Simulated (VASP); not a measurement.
# Si (P6_3/mmc) in VASP: notebook

Si is run at these levels: LDA; tasks: single point, relaxation of shape and atoms at fixed volume.

All numbers are computed with VASP 6.6.1; they aren't measurements. Logs are shortened: lines on timing, memory, paths and dates and some standing lists are left out, and cuts for length are marked.

### Step 1. The cell of the first run

It takes space group P6_3/mmc (No. 194, hexagonal). Conventional cell: a = 2.586 Å, b = 2.586 Å, c = 4.383 Å, α = 90.00°, β = 90.00°, γ = 120.00°. Si (site symmetry -6m2) has 12 Si at 2.59 to 2.65 Å within 3.4 Å.

This isn't the form of Si at room conditions, which is diamond.

### Step 2. Single point, LDA (12.69 Å³/atom)

Contents of INCAR:

```
SYSTEM = Si
  PREC = Accurate
  ENCUT = 520
  EDIFF = 1E-7
  ISMEAR = -1
  SIGMA = 0.1
  LREAL = .FALSE.
  LASPH = .TRUE.
  NELM = 100
  ALGO = Normal
  ISIF = 2
  LWAVE = .FALSE.
  LCHARG = .FALSE.
  NBANDS = 11
```

Contents of KPOINTS:

```
regular mesh
0
G
  15 15 8
  0 0 0
```

Contents of POSCAR:

```
Si
1.0
    2.5858146612      0.0000000000      0.0000000000
   -1.2929073306      2.2393811861      0.0000000000
    0.0000000000      0.0000000000      4.3830637374
Si
2
Direct
    0.3333333333      0.6666666667      0.2500000000
    0.6666666667      0.3333333333      0.7500000000
```

Potentials or basis: VASP PAW LDA potentials, release 64 (Si).

The run is started by

```
$ cat potpaw_LDA.64/Si/POTCAR > POTCAR
$ mpirun -np 1 vasp_std > vasp.out
```

OUTCAR:

```text
SYSTEM = Si
   PREC = Accurate
   ENCUT = 520
   EDIFF = 1E-7
   ISMEAR = -1
   LREAL = .FALSE.
   LASPH = .TRUE.
   NELM = 100
   ISIF = 2

 ion  position               nearest neighbor table
   1  0.333  0.667  0.250-   2 2.65   2 2.65   2 2.65   2 2.65   2 2.65   2 2.65
   2  0.667  0.333  0.750-   1 2.65   1 2.65   1 2.65   1 2.65   1 2.65   1 2.65

  LATTYP: Found a hexagonal cell.
 ALAT       =     2.5858146612
 C/A-ratio  =     1.6950417225

  Lattice vectors:

 A1 = (   2.5858146612,   0.0000000000,   0.0000000000)
 A2 = (  -1.2929073306,   2.2393811861,   0.0000000000)
 A3 = (   0.0000000000,   0.0000000000,   4.3830637374)

Analysis of symmetry for initial positions (statically):
=====================================================================
 Subroutine PRICEL returns:
 Original cell was already a primitive cell.

 Routine SETGRP: Setting up the symmetry group for a
 hexagonal supercell.

 Subroutine GETGRP returns: Found 24 space group operations
 (whereof 12 operations were pure point group operations)
 out of a pool of 24 trial point group operations.

The static configuration has the point symmetry D_3d.
 The point group associated with its full space group is D_6h.

Analysis of symmetry for dynamics (positions and initial velocities):
=====================================================================
 Subroutine PRICEL returns:
 Original cell was already a primitive cell.

 Routine SETGRP: Setting up the symmetry group for a
 hexagonal supercell.

 Subroutine GETGRP returns: Found 24 space group operations
 (whereof 12 operations were pure point group operations)
 out of a pool of 24 trial point group operations.

The dynamic configuration has the point symmetry D_3d.
 The point group associated with its full space group is D_6h.

 Subroutine INISYM returns: Found 24 space group operations
 (whereof 12 operations are pure point group operations),
 and found     1 'primitive' translations

----------------------------------------------------------------------------------------

                                     Primitive cell

  volume of cell :      25.3807

  direct lattice vectors                    reciprocal lattice vectors
     2.585814661  0.000000000  0.000000000     0.386725319  0.223275967  0.000000000
    -1.292907331  2.239381186  0.000000000     0.000000000  0.446551934  0.000000000
     0.000000000  0.000000000  4.383063737     0.000000000  0.000000000  0.228150915

  length of vectors
     2.585814661  2.585814661  4.383063737     0.446551934  0.446551934  0.228150915

  position of ions in fractional coordinates (direct lattice)
     0.333333333  0.666666667  0.250000000
     0.666666667  0.333333333  0.750000000

  ion indices of the primitive-cell ions
   primitive index   ion index
                 1           1
                 2           2

----------------------------------------------------------------------------------------

 KPOINTS: regular mesh

Automatic generation of k-mesh.
 Grid dimensions read from file:
 generate k-points for:   15   15    8

 Generating k-lattice:

  Cartesian coordinates                     Fractional coordinates (reciprocal lattice)
     0.025781688  0.014885064  0.000000000     0.066666667  0.000000000  0.000000000
     0.000000000  0.029770129  0.000000000     0.000000000  0.066666667  0.000000000
     0.000000000  0.000000000  0.028518864     0.000000000  0.000000000  0.125000000

  Length of vectors
     0.029770129  0.029770129  0.028518864

  Shift w.r.t. Gamma in fractional coordinates (k-lattice)
     0.000000000  0.000000000  0.000000000

 Subroutine IBZKPT returns following result:
 ===========================================

 Found    135 irreducible k-points:

 Following reciprocal coordinates:
            Coordinates               Weight
  0.000000  0.000000  0.000000      1.000000
  0.066667  0.000000  0.000000      6.000000
  0.133333  0.000000  0.000000      6.000000
  0.200000  0.000000  0.000000      6.000000
  0.266667  0.000000  0.000000      6.000000
  0.333333  0.000000  0.000000      6.000000
[... 16 lines left out ...]
  0.333333  0.200000  0.000000     12.000000
  0.400000  0.200000  0.000000      6.000000
 [... further k-points ...]
   k-points           NKPTS =    135   k-points in BZ     NKDIM =    135   number of bands    NBANDS=     11
   number of dos      NEDOS =    301   number of ions     NIONS =      2
   total plane-waves  NPLWV =  14400
   dimension x,y,z NGX =    20 NGY =   20 NGZ =   36
   dimension x,y,z NGXF=    40 NGYF=   40 NGZF=   72
   ions per type =               2
   NGX,Y,Z   is equivalent  to a cutoff of  12.86, 12.86, 13.65 a.u.
   NGXF,Y,Z  is equivalent  to a cutoff of  25.72, 25.72, 27.31 a.u.
 SYSTEM =  Si
   PREC   = accura    normal or accurate (medium, high low for compatibility)
   ISTART =      0    job   : 0-new  1-cont  2-samecut
   ICHARG =      2    charge: 1-file 2-atom 10-const
   ISPIN  =      1    spin polarized calculation?
   LNONCOLLINEAR =      F non collinear calculations
   LSORBIT =      F    spin-orbit coupling
   LASPH  =      T    aspherical Exc in radial PAW
   ENCUT  =  520.0 eV  38.22 Ry    6.18 a.u.   4.81  4.81  8.15*2*pi/ulx,y,z
   NELM   =    100;   NELMIN=  2; NELMDL= -5     # of ELM steps
   EDIFF  = 0.1E-06   stopping-criterion for ELM
   LREAL  =      F    real-space projection
   EDIFFG = 0.1E-05   stopping-criterion for IOM
   NSW    =      0    number of steps for IOM
   IBRION =     -1    ionic relax: 0-MD 1-quasi-New 2-CG
   NFREE  =      0    steps in history (QN), initial steepest desc. (CG)
   ISIF   =      2    stress and relaxation
   ISYM   =      2    0-nonsym 1-usesym 2-fastsym
   POTIM  = 0.5000    time-step for ionic-motion
   TEBEG  =    0.0;   TEEND  =   0.0 temperature during run
   PSTRESS=    0.0 pullay stress
   NELECT =       8.0000    total number of electrons
   NUPDOWN=      -1.0000    fix difference up-down
   EMIN   =  10.00;   EMAX   =-10.00  energy-range for DOS
   EFERMI =   0.00;   METHOD = LEGACY
   ISMEAR =    -1;   SIGMA  =   0.10  broadening in eV -4-tet -1-fermi 0-gaus
   EFERMI_NEDOS =   21; number of points for ismear=-14 and -15
   IALGO  =     38    algorithm
   IMIX   =      4    mixing-type and parameters
     AMIX     =   0.40;   BMIX     =  1.00
     AMIX_MAG =   1.60;   BMIX_MAG =  1.00
  volume/ion in A,a.u.               =      12.69        85.64
  Fermi-wavevector in a.u.,A,eV,Ry     =   1.114133  2.105406 16.888812  1.241293
  Thomas-Fermi vector in A             =   2.250725
   LORBIT       =      0    0 simple, 1 ext, 2 COOP (PROOUT), +10 PAW based schemes
   GGA     = CA    functional components
   LHFCALC =     F    Hartree Fock is set to
   AEXX    =    0.0000 exact exchange contribution
   IVDW    =     0    specifies the selected vdW correction
   LEPSILON=     F    determine dielectric tensor
   LRPA    =     F    only Hartree local field effects (RPA)
 non-spin polarized calculation
  energy-cutoff  :      520.00
  volume of cell :       25.38
 maximum number of plane-waves:       701
 NGX is ok and might be reduce to    20
   NGX =  9   NGY =  9   NGZ = 17

 number of electron       7.9999999 magnetization

 Free energy of the ion-electron system (eV)
  ---------------------------------------------------
  ext. energy  EPLUGINS =         0.00000000
  ---------------------------------------------------
  free energy    TOTEN  =       -11.03531271 eV

  energy without entropy =      -11.01259581  energy(sigma->0) =      -11.02395426

 E-fermi :  11.9688     XC(G=0): -11.8006

 val. band max:       11.9004636936   @ k =   0.2000   0.2000   0.3750
 cond. band min:      11.9939324411   @ k =   0.2667   0.2000   0.5000
 fundamental gap:      0.0934687475
 Fermi energy:        11.9687812017

 k-point     1 :       0.0000    0.0000    0.0000
  band No.  band energies     occupation
      1      -3.6937      2.00000
      2       3.4167      2.00000
      3       4.0138      2.00000
      4      21.7336      0.00000
      5      21.7336      0.00000
      6      22.8093      0.00000
      7      22.8093      0.00000
      8      23.2525      0.00000
      9      23.6662      0.00000
     10      26.3214      0.00000
     11      27.1596      0.00000

 k-point     2 :       0.0667    0.0000    0.0000
  band No.  band energies     occupation
      1      -3.5652      2.00000
      2       3.5427      2.00000
      3       4.1348      2.00000
      4      19.7422      0.00000
      5      20.6442      0.00000
      6      22.2855      0.00000
      7      23.6301      0.00000
      8      24.0692      0.00000
      9      24.2090      0.00000
     10      25.3387      0.00000
     11      25.9857      0.00000

 k-point     3 :       0.1333    0.0000    0.0000
  band No.  band energies     occupation
      1      -3.1802      2.00000
      2       3.9195      2.00000
      3       4.4975      2.00000
      4      16.8800      0.00000
      5      19.3597      0.00000
      6      21.3883      0.00000
      7      22.6969      0.00000
      8      23.0816      0.00000
      9      24.5577      0.00000
     10      25.0439      0.00000
     11      25.5165      0.00000

 k-point     4 :       0.2000    0.0000    0.0000
  band No.  band energies     occupation
      1      -2.5404      2.00000
      2       4.5429      2.00000
      3       5.1013      2.00000
      4      14.0382      0.00000
      5      18.2683      0.00000
      6      20.1385      0.00000
      7      20.5020      0.00000
      8      21.0679      0.00000
      9      23.6433      0.00000
     10      25.1154      0.00000
     11      25.3324      0.00000
[... 239 lines left out ...]
 k-point    22 :       0.2667    0.2000    0.0000
  band No.  band energies     occupation
      1       1.0005      2.00000
      2       7.6820      2.00000
      3       8.4480      2.00000
      4       8.6979      2.00000
      5      10.3036      2.00000
      6      15.1436      0.00000
      7      15.5053      0.00000
      8      16.9242      0.00000
      9      18.3150      0.00000
     10      25.8316      0.00000
     11      28.0132      0.00000

 k-point    23 :       0.3333    0.2000    0.0000
  band No.  band energies     occupation
      1       2.4926      2.00000
      2       6.1774      2.00000
      3       9.2739      2.00000
      4       9.8251      2.00000
      5      10.0856      2.00000
      6      13.1683      0.00001
      7      13.6031      0.00000
      8      16.5732      0.00000
      9      17.7722      0.00000
     10      25.6031      0.00000
     11      29.0545      0.00000

 k-point    24 :       0.4000    0.2000    0.0000
  band No.  band energies     occupation
      1       4.0293      2.00000
      2       4.4349      2.00000
      3       9.5998      2.00000
      4      10.7933      1.99998
      5      10.9281      1.99994
      6      11.7921      1.70812
      7      12.3057      0.06653
      8      16.4588      0.00000
      9      17.6090      0.00000
     10      25.5179      0.00000
     11      29.7784      0.00000

 [... further k-points ...]
[... 5 lines left out ...]
  --------------------------------------------------------------------------------------
  -------------------------------------------------------------------------------------
  Total        1.5279716      1.5279716      1.5347178     -0.0000000     -0.0000000      0.0000000
  in kB       96.4545380     96.4545380     96.8803987     -0.0000000     -0.0000000      0.0000000
  external PRESSURE =      96.5964916 kB  Pullay stress =       0.0000000 kB

 VOLUME and BASIS-vectors are now :
 -----------------------------------------------------------------------------
  energy-cutoff  :      520.00
  volume of cell :       25.38
      direct lattice vectors                 reciprocal lattice vectors
     2.585814661  0.000000000  0.000000000     0.386725319  0.223275967  0.000000000
    -1.292907331  2.239381186  0.000000000     0.000000000  0.446551934  0.000000000
     0.000000000  0.000000000  4.383063737     0.000000000  0.000000000  0.228150915

 POSITION                                       TOTAL-FORCE (eV/Angst)
 -----------------------------------------------------------------------------------
     -0.00000      1.49292      1.09577        -0.000000      0.000000      0.000000
      1.29291      0.74646      3.28730         0.000000      0.000000      0.000000
 -----------------------------------------------------------------------------------
    total drift:                               -0.000000      0.000000     -0.000000

  FREE ENERGIE OF THE ION-ELECTRON SYSTEM (eV)
  ---------------------------------------------------
  free  energy   TOTEN  =       -11.0353127112 eV

  energy  without entropy=      -11.0125958083  energy(sigma->0) =      -11.02395426
```

Wall time 24 s (1 thread of Intel Xeon Platinum 8375C at 2.90GHz (Ice Lake), shared host); peak memory 0.14 GiB.

What came out:

```
Free energy            : -11.0353 eV
Pressure               : 9.7 GPa
Band gap on the k mesh : zero (bands 4 and 5 overlap by 13.85 eV)
```

Caveat: the cell stands under pressure.

### Step 3. Single point, LDA

This run uses another cell than the first one, of 13.79 Å³/atom.

Contents of INCAR:

```
SYSTEM = Si
PREC = Accurate
ENCUT = 520
EDIFF = 1E-6
ISMEAR = -1
SIGMA = 0.1
LREAL = .FALSE.
LASPH = .TRUE.
NELM = 100
ALGO = Normal
ISIF = 2
LWAVE = .FALSE.
LCHARG = .TRUE.
LELF = .TRUE.
LVHAR = .TRUE.
NBANDS = 11
```

Contents of KPOINTS:

```
Automatic mesh
0
G
  15 15 8
  0 0 0
```

Contents of POSCAR:

```
Si
1.0
    2.6547784576      0.0000000000      0.0000000000
   -1.3273892288      2.2991055857      0.0000000000
    0.0000000000      0.0000000000      4.5198932311
Si
2
Direct
    0.3333333333      0.6666666667      0.2500000000
    0.6666666667      0.3333333333      0.7500000000
```

Potentials or basis: VASP PAW LDA potentials, release 64 (Si).

The run is started by

```
$ cat potpaw_LDA.64/Si/POTCAR > POTCAR
$ mpirun -np 1 vasp_std > vasp.out
```

OUTCAR:

```text
SYSTEM = Si
   PREC = Accurate
   ENCUT = 520
   EDIFF = 1E-6
   ISMEAR = -1
   LREAL = .FALSE.
   LASPH = .TRUE.
   NELM = 100
   ISIF = 2

 ion  position               nearest neighbor table
   1  0.333  0.667  0.250-   2 2.73   2 2.73   2 2.73   2 2.73   2 2.73   2 2.73
   2  0.667  0.333  0.750-   1 2.73   1 2.73   1 2.73   1 2.73   1 2.73   1 2.73

  LATTYP: Found a hexagonal cell.
 ALAT       =     2.6547784576
 C/A-ratio  =     1.7025500633

  Lattice vectors:

 A1 = (   2.6547784576,   0.0000000000,   0.0000000000)
 A2 = (  -1.3273892288,   2.2991055857,   0.0000000000)
 A3 = (   0.0000000000,   0.0000000000,   4.5198932311)

Analysis of symmetry for initial positions (statically):
=====================================================================
 Subroutine PRICEL returns:
 Original cell was already a primitive cell.

 Routine SETGRP: Setting up the symmetry group for a
 hexagonal supercell.

 Subroutine GETGRP returns: Found 24 space group operations
 (whereof 12 operations were pure point group operations)
 out of a pool of 24 trial point group operations.

The static configuration has the point symmetry D_3d.
 The point group associated with its full space group is D_6h.

Analysis of symmetry for dynamics (positions and initial velocities):
=====================================================================
 Subroutine PRICEL returns:
 Original cell was already a primitive cell.

 Routine SETGRP: Setting up the symmetry group for a
 hexagonal supercell.

 Subroutine GETGRP returns: Found 24 space group operations
 (whereof 12 operations were pure point group operations)
 out of a pool of 24 trial point group operations.

The dynamic configuration has the point symmetry D_3d.
 The point group associated with its full space group is D_6h.

 Subroutine INISYM returns: Found 24 space group operations
 (whereof 12 operations are pure point group operations),
 and found     1 'primitive' translations

----------------------------------------------------------------------------------------

                                     Primitive cell
[... 120 lines left out ...]
   LEPSILON=     F    determine dielectric tensor
   LRPA    =     F    only Hartree local field effects (RPA)
 non-spin polarized calculation
  energy-cutoff  :      520.00
  volume of cell :       27.59
 maximum number of plane-waves:       768
 NGX is ok and might be reduce to    20
   NGX =  9   NGY =  9   NGZ = 17

 number of electron       8.0000001 magnetization

 Free energy of the ion-electron system (eV)
  ---------------------------------------------------
  ext. energy  EPLUGINS =         0.00000000
  ---------------------------------------------------
  free energy    TOTEN  =       -11.09743204 eV

  energy without entropy =      -11.07136621  energy(sigma->0) =      -11.08439913

 E-fermi :  10.7927     XC(G=0): -11.4576

 val. band max:       10.7758415951   @ k =   0.4667   0.0667   0.0000
 cond. band min:      10.8021618997   @ k =   0.4000   0.0000   0.1250
 fundamental gap:      0.0263203046
 Fermi energy:        10.7926847993

 k-point     1 :       0.0000    0.0000    0.0000
  band No.  band energies     occupation
      1      -4.0701      2.00000
      2       2.4453      2.00000
      3       3.3886      2.00000
      4      19.8984      0.00000
      5      19.8984      0.00000
      6      21.1712      0.00000
      7      21.1712      0.00000
      8      21.3662      0.00000
      9      21.7180      0.00000
     10      24.3690      0.00000
     11      24.9326      0.00000
[... 309 lines left out ...]
 k-point    24 :       0.4000    0.2000    0.0000
  band No.  band energies     occupation
      1       3.2089      2.00000
      2       3.7311      2.00000
      3       8.6733      2.00000
      4       9.5489      1.99999
      5       9.9008      1.99973
      6      10.1225      1.99755
      7      11.3187      0.01034
      8      14.7551      0.00000
      9      16.4198      0.00000
     10      23.7220      0.00000
     11      27.4166      0.00000

 [... further k-points ...]

------------------------ aborting loop because EDIFF is reached ----------------------------------------

  FORCE on cell =-STRESS in cart. coord.  units (eV):
  Direction    XX          YY          ZZ          XY          YZ          ZX
  --------------------------------------------------------------------------------------
  -------------------------------------------------------------------------------------
  Total        0.0106179      0.0106179      0.0109570     -0.0000000      0.0000000      0.0000000
  in kB        0.6166417      0.6166417      0.6363363     -0.0000000      0.0000000      0.0000000
  external PRESSURE =       0.6232066 kB  Pullay stress =       0.0000000 kB

 VOLUME and BASIS-vectors are now :
 -----------------------------------------------------------------------------
  energy-cutoff  :      520.00
  volume of cell :       27.59
      direct lattice vectors                 reciprocal lattice vectors
     2.654778458  0.000000000  0.000000000     0.376679266  0.217475875  0.000000000
    -1.327389229  2.299105586  0.000000000     0.000000000  0.434951751  0.000000000
     0.000000000  0.000000000  4.519893231     0.000000000  0.000000000  0.221244164

 POSITION                                       TOTAL-FORCE (eV/Angst)
 -----------------------------------------------------------------------------------
     -0.00000      1.53274      1.12997         0.000000      0.000000      0.000000
      1.32739      0.76637      3.38992        -0.000000      0.000000      0.000000
 -----------------------------------------------------------------------------------
    total drift:                                0.000000     -0.000000      0.000000

  FREE ENERGIE OF THE ION-ELECTRON SYSTEM (eV)
  ---------------------------------------------------
  free  energy   TOTEN  =       -11.0974320394 eV

  energy  without entropy=      -11.0713662130  energy(sigma->0) =      -11.08439913
```

It took 26 s on 1 thread of Intel Xeon Platinum 8375C at 2.90GHz (Ice Lake), shared host; peak memory 0.14 GiB.

What came out:

```
Free energy            : -11.0974 eV
Pressure               : 0.1 GPa
Band gap on the k mesh : zero (bands 4 and 5 overlap by 12.85 eV)
```

Levels at points of the mesh, in eV from the Fermi level:
```csv
k point,band 2,band 3,band 4,band 5,band 6,band 7
"(0.00, 0.00, 0.00)",-8.35,-7.40,9.11,9.11,10.38,10.38
"(0.00, 0.00, 0.50)",-13.10,0.50,0.50,10.44,10.44,10.44
```

(Part 1 of 2 ends here.)
